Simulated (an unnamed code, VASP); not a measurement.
## Two plane-wave programs on Sc2NF2

Contents of INCAR:

```
SYSTEM = Sc2NF2
ALGO     = Fast           ! electronic algorithm
DIPOL    = 0.5 0.5 0.500
EDIFF    = 1E-6           ! SCF threshold, eV
ENCUT    = 520            ! plane-wave cutoff, eV
GGA      = PE             ! functional
IDIPOL   = 3            
ISIF     = 2              ! what is computed and relaxed
ISMEAR   = 0              ! smearing method
IVDW     = 12             ! dispersion correction
LASPH    = .True.         ! aspherical terms in the spheres
LCHARG   = .False.        ! write CHGCAR
LDIPOL   = .True.       
LREAL    = .False.        ! projectors in reciprocal space
LWAVE    = .False.        ! write WAVECAR
NBANDS   = 28             ! bands
NELM     = 80             ! most SCF steps
PREC     = Accurate       ! precision mode
SIGMA    = 0.1            ! smearing width, eV
```

Contents of KPOINTS:

```
k-points
0
Gamma
  15 15 1
  0 0 0
```

File POSCAR:

```
Sc2NF2
1.0
    3.1727390228      0.0000000000      0.0000000000
   -1.5863695114      2.7476725933      0.0000000000
    0.0000000000      0.0000000000     34.0000000000
Sc N F
2 1 2
Direct
    0.3333333333      0.6666666667      0.5359647377
    0.6666666667      0.3333333333      0.4640352623
    0.0000000000      0.0000000000      0.5000000000
    0.6666666667      0.3333333333      0.5712191954
    0.3333333333      0.6666666667      0.4287808046
```

Input for the unnamed code:

```yaml
crystal:
  lattice:
    - [3.1727390228, 0.0, 0.0]
    - [-1.5863695114, 2.7476725933, 0.0]
    - [0.0, 0.0, 34.0]
  atoms:
    - { symbol: Sc, position: [0.3333333333, 0.6666666667, 0.5359647377] }
    - { symbol: Sc, position: [0.6666666667, 0.3333333333, 0.4640352623] }
    - { symbol: "N", position: [0.0, 0.0, 0.5] }
    - { symbol: F, position: [0.6666666667, 0.3333333333, 0.5712191954] }
    - { symbol: F, position: [0.3333333333, 0.6666666667, 0.4287808046] }
  periodic: [true, true, false]
basis:
  ecutwfc: 420
kpoints:
  mp_grid: { grid: [15, 15, 1] }
  band_path:
    path:
      - [0, 0, 0]
      - [0.5, 0, 0]
      - [0.333333333333, 0.333333333333, 0]
      - [0, 0, 0]
    npoints: 16
hamiltonian:
  xc: pbe
  dispersion: d3bj
scf:
  occupations: { method: gaussian, width: 0.1 }
output:
  forces: true
  stress: true
  eigenvalues: true
  populations: true
  dos: { projected: true, de: 0.02, nscf_kmesh: { grid: [30, 30, 1] } }
  bader: true
```

Alike in both runs: task single point; functional PBE; dispersion D3(BJ); k mesh 15 × 15 × 1; occupations gaussian, width 0.1 eV; no spin polarisation.

|  | VASP | unnamed code |
| --- | --- | --- |
| version | VASP 6.6.1 | unnamed code |
| potentials or method | VASP PAW PBE potentials, release 64 (Sc_sv, N, F) | scalar-relativistic, plane waves, PAW |
| plane-wave cutoff (eV) | 520 | 420 |
| valence electrons in the cell | 41 | 41 |

```csv
,VASP,unnamed code,unnamed code less VASP
gap on the k mesh at the Fermi level (eV),none,none,-
rms of the force components (eV/Å),0.021,0.000,-0.0210
dispersion energy (meV/atom),-183.7,-183.7,+0.02
"work function, face that differs most (eV)",3.76,3.78,+0.015
```

Atom by atom the forces differ by 0.021 eV/Å (rms over components). A gap of «none» marks a metal or a gap that the smearing closes.

Caveats: an odd number of electrons without spin polarisation forces a metal; a magnetic or distorted state may lie lower.
